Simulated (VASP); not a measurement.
TlCl (CsCl type): the cohesive energy from VASP (plane waves, PAW) at several levels of theory. Atoms are spin-polarised in a large box without symmetry, with the spin fixed by Hund's rule, and may not be in the lowest state of each functional; no zero-point energy is added. Spin-orbit coupling is left out, which shifts such energies by up to tenths of an eV for the heavy elements here.

| level | cohesive energy (eV/atom) | error against measurement |
|---|---|---|
| LDA | 3.35 | +26.8 % |
| PBE | 2.71 | +2.7 % |
| PBEsol | 2.99 | +13.3 % |

Measured: 2.64 eV/atom at 0 K (as given by CRC Handbook of Chemistry and Physics, Standard Thermodynamic Properties of Chemical Substances; atomisation enthalpy at 298 K (2.630) less the gas atoms' H298-H0 (0.065; 5/2 kT for Tl), plus the solid's thermal (0.066) and zero-point (0.012) energy from a Debye model with theta = 122 K fitted to S(298) = 111.3 J/(mol K); atoms in their measured spin-orbit ground levels; the uncertainty is an estimate of this correction alone).

The cell of the LDA run:

```yaml
crystal:
  lattice:
    - [3.69649, 0.00000, 0.00000]
    - [0.00000, 3.69649, 0.00000]
    - [0.00000, 0.00000, 3.69649]
  atoms:
    - { symbol: Tl, position: [0.00000, 0.00000, 0.00000] }
    - { symbol: Cl, position: [0.50000, 0.50000, 0.50000] }
```

Only levels that ran to the end are used. Left out are those held back, those with too coarse a band path, GW runs whose mesh misses a band edge, hybrids' fits of cells that aren't cubic and levels without matching references; a question may draw on a part of the rest.
